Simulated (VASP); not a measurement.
Calculation: PBEsol GGA, VASP's PBE PAW potentials (set 64) (plane waves; VASP).

VASP input:

**INCAR**
```
# general
SYSTEM =MnI2
PREC   =Accurate
ENCUT  =300   # plane-wave cut-off (eV)
LREAL  =.FALSE.   # projection in real space or not
LASPH  =.TRUE.   # aspherical one-centre terms

# electronic loop
EDIFF  =1E-6   # SCF stop (eV)
NELM   =100   # most electronic steps
ALGO   =Normal
LMAXMIX=4   # l cut-off of mixed one-centre charges

# smearing
ISMEAR =-1
SIGMA  =0.05   # width (eV)

# functional
GGA    =PS   # PBEsol

# spin
ISPIN  =2   # spin-polarised

# ions
ISIF   =2   # forces and stress, cell fixed

# output
LWAVE  =.FALSE.
LCHARG =.FALSE.
LORBIT =11   # lm-projected
```

File KPOINTS:
```
Regular mesh
0
Gamma
5 5 3
```

### POSCAR
```
MnI2
1
    4.1685800000     0.0000000000     0.0000000000
   -2.0842900000     3.6100960000     0.0000000000
    0.0000000000     0.0000000000     7.1462000000
Mn I
1 2
Direct
  0.0000000000   0.0000000000   0.0000000000
  0.3333330000   0.6666670000   0.2308900000
  0.6666670000   0.3333330000   0.7691100000
```

POTCAR, in this order: Mn_pv I (PBE.64 set). Program: vasp_std. The INCAR's line for the spin-polarised start is left out here.

The run wrote:

**OSZICAR**
```
       N       E                     dE             d eps       ncg     rms          rms(c)
DAV:   1     0.121358002707E+03    0.12136E+03   -0.10395E+04  1104   0.802E+02
DAV:   2    -0.642823829472E+01   -0.12779E+03   -0.12294E+03  1076   0.227E+02
DAV:   3    -0.147048436115E+02   -0.82766E+01   -0.82215E+01  1029   0.589E+01
DAV:   4    -0.149109674005E+02   -0.20612E+00   -0.20600E+00  1227   0.951E+00
DAV:   5    -0.149135089574E+02   -0.25416E-02   -0.25412E-02  1073   0.968E-01    0.996E+00
DAV:   6    -0.141916155958E+02    0.72189E+00   -0.94028E+00  1040   0.304E+01    0.946E+00
DAV:   7    -0.142209215070E+02   -0.29306E-01   -0.62144E-01  1005   0.972E+00    0.509E+00
DAV:   8    -0.142161721852E+02    0.47493E-02   -0.67694E-02  1089   0.251E+00    0.272E+00
DAV:   9    -0.142125433614E+02    0.36288E-02   -0.17945E-02  1009   0.145E+00    0.487E-01
DAV:  10    -0.142134122250E+02   -0.86886E-03   -0.25413E-03   984   0.385E-01    0.180E-01
DAV:  11    -0.142135138187E+02   -0.10159E-03   -0.11740E-04   975   0.904E-02    0.119E-01
DAV:  12    -0.142135486714E+02   -0.34853E-04   -0.14478E-04   998   0.823E-02    0.466E-02
DAV:  13    -0.142135521192E+02   -0.34477E-05   -0.32621E-05  1014   0.534E-02    0.228E-02
DAV:  14    -0.142135525477E+02   -0.42849E-06   -0.18115E-06   766   0.865E-03
   1 F= -.14213553E+02 E0= -.14213552E+02  d E =-.201841E-05  mag=     4.9998
```

### OUTCAR
```
------------------------ aborting loop because EDIFF is reached ----------------------------------------
  FORCE on cell =-STRESS in cart. coord.  units (eV):
  Direction    XX          YY          ZZ          XY          YZ          ZX
  --------------------------------------------------------------------------------------
  Total       -1.3602422     -1.3602421     -1.0128890      0.0000000     -0.0000000     -0.0000000
  in kB      -20.2649141    -20.2649122    -15.0900396      0.0000000     -0.0000000     -0.0000000
  external PRESSURE =     -18.5399553 kB  Pullay stress =       0.0000000 kB
  volume of cell :      107.54
      direct lattice vectors                 reciprocal lattice vectors
     4.168580000  0.000000000  0.000000000     0.239889843  0.138500472  0.000000000
    -2.084290000  3.610096000  0.000000000     0.000000000  0.277000944  0.000000000
     0.000000000  0.000000000  7.146200000     0.000000000  0.000000000  0.139934511
 POSITION                                       TOTAL-FORCE (eV/Angst)
 -----------------------------------------------------------------------------------
      0.00000      0.00000      0.00000         0.000000      0.000000      0.000000
     -0.00000      2.40673      1.64999        -0.000000      0.000000     -0.247030
      2.08429      1.20336      5.49621         0.000000     -0.000000      0.247030
 -----------------------------------------------------------------------------------
    total drift:                               -0.000000     -0.000000      0.000000
  FREE ENERGIE OF THE ION-ELECTRON SYSTEM (eV)
  ---------------------------------------------------
  free  energy   TOTEN  =       -14.2135525477 eV

  energy  without entropy=      -14.2135505292  energy(sigma->0) =      -14.21355154

 total charge

# of ion       s       p       d       tot
------------------------------------------
    1        0.209   6.140   4.902  11.251
    2        1.508   2.767   0.018   4.293
    3        1.508   2.767   0.018   4.293
--------------------------------------------------
tot          3.224  11.675   4.937  19.837

 magnetization (x)

# of ion       s       p       d       tot
------------------------------------------
    1        0.038   0.028   4.306   4.372
    2        0.008   0.081   0.005   0.095
    3        0.008   0.081   0.005   0.095
--------------------------------------------------
tot          0.055   0.190   4.316   4.561
```
(Selected blocks of OUTCAR.)

At this cut-off the stress carries a Pulay error, which pulls relaxed volumes low. The run has a spin-polarised start. Other spin orders were not tried in this run.

The structure comes from a computed database's MnI2 entry (P-3m1); how it stands against other phases isn't given here. The cell was not relaxed at this level.
